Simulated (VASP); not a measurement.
Method: PBEsol GGA, VASP's PBE PAW potentials (set 64) (plane waves; VASP).

VASP ran on this input.

INCAR:
```
SYSTEM=Tl
PREC=Accurate; ENCUT=500; LREAL=.FALSE.
LASPH=.TRUE.
EDIFF=1E-6; NELM=100; ALGO=Normal
LMAXMIX=4
ISMEAR=1; SIGMA=0.1
GGA=PS
IBRION=2; NSW=40; ISIF=3
EDIFFG=-0.02; PSTRESS=200
LWAVE=.FALSE.; LCHARG=.FALSE.
```

### KPOINTS
```
Automatic mesh
0
Gamma
13 13 7
0 0 0
```

POSCAR:
```
Tl
1
    1.5814890046    -2.7392195915     0.0000000000
    1.5814890046     2.7392195915    -0.0000000000
    0.0000000000     0.0000000000     5.0513586261
Tl
2
Direct
  0.3333330000   0.6666670000   0.2500000000
  0.6666670000   0.3333330000   0.7500000000
```

POTCAR, in this order: Tl_d (PBE.64 set). Program: vasp_std.

Unless said otherwise, spin-orbit coupling is left out, though it shifts the bands of the heavy elements here.

Q: Predict the energy per atom (σ→0, without the pressure–volume term) and band gap (on the k-mesh).

A: 
The energy per atom (σ→0) is -2.313 eV/atom and the band gap (on the k-mesh) is none (metal, semimetal or under 0.01 eV).

**OSZICAR**
```
...
DAV:   5    -0.476414222614E+01   -0.80967E-04   -0.80966E-04  3330   0.240E-01    0.763E+00
DAV:   6    -0.465186159960E+01    0.11228E+00   -0.18477E-01  3055   0.430E+00    0.493E+00
DAV:   7    -0.462928576334E+01    0.22576E-01   -0.10673E-01  3008   0.324E+00    0.919E-01
DAV:   8    -0.462631079516E+01    0.29750E-02   -0.15776E-02  2964   0.114E+00    0.826E-02
DAV:   9    -0.462631710456E+01   -0.63094E-05   -0.86287E-05  3434   0.873E-02    0.155E-02
DAV:  10    -0.462631844748E+01   -0.13429E-05   -0.96825E-06  3073   0.329E-02    0.536E-03
DAV:  11    -0.462631843354E+01    0.13939E-07   -0.26647E-06  1811   0.153E-02
   1 F= 0.83692607E+00 E0= 0.83722982E+00  d E =0.836926E+00
```

With PSTRESS set, F and E0 in the last line of OSZICAR include the pressure–volume term. The crystal is elemental Tl in the hcp structure. It was relaxed first under an external pressure of 20 GPa.
